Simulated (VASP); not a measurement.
Elastic constants (GPa) of a crystal from VASP 6.6.1 with PBE GGA, VASP's PBE PAW potentials (set 64):

```
      xx    yy    zz   yz   xz   xy
--  ----  ----  ----  ---  ---  ---
xx  34.6  10.7  10.7  0.0  0.0  0.0
yy  10.7  34.6  10.7  0.0  0.0  0.0
zz  10.7  10.7  34.6  0.0  0.0  0.0
yz   0.0   0.0   0.0  8.6  0.0  0.0
xz   0.0   0.0   0.0  0.0  8.6  0.0
xy   0.0   0.0   0.0  0.0  0.0  8.6
```

**Question.** Work out the Voigt, Reuss and Hill moduli, Young's modulus and Poisson's ratio.

**Answer.** All eigenvalues are positive (smallest 8.6 GPa), so the crystal is stable. K_V = (C11+C22+C33+2(C12+C13+C23))/9 = (103.8 + 2×32.1)/9 = 18.7 GPa; G_V = (103.8 − 32.1 + 3×25.8)/15 = 9.9 GPa. From the compliances, K_R = 18.7 GPa and G_R = 9.7 GPa. Hill: K = 18.7 GPa, G = 9.8 GPa, E = 9KG/(3K+G) = 25.0 GPa, ν = (3K−2G)/(2(3K+G)) = 0.276. K/G = 1.90, above Pugh's 1.75; universal anisotropy A^U = 0.13.

**Question.** With a density of 1.76 g/cm³, what are the mean sound speeds?

**Answer.** v_l = √((K+4G/3)/ρ) = 4.24 km/s and v_t = √(G/ρ) = 2.36 km/s. The crystal is K$_{2}$S (antifluorite), cubic.

The compound is K2S in the antifluorite structure. It was relaxed first.
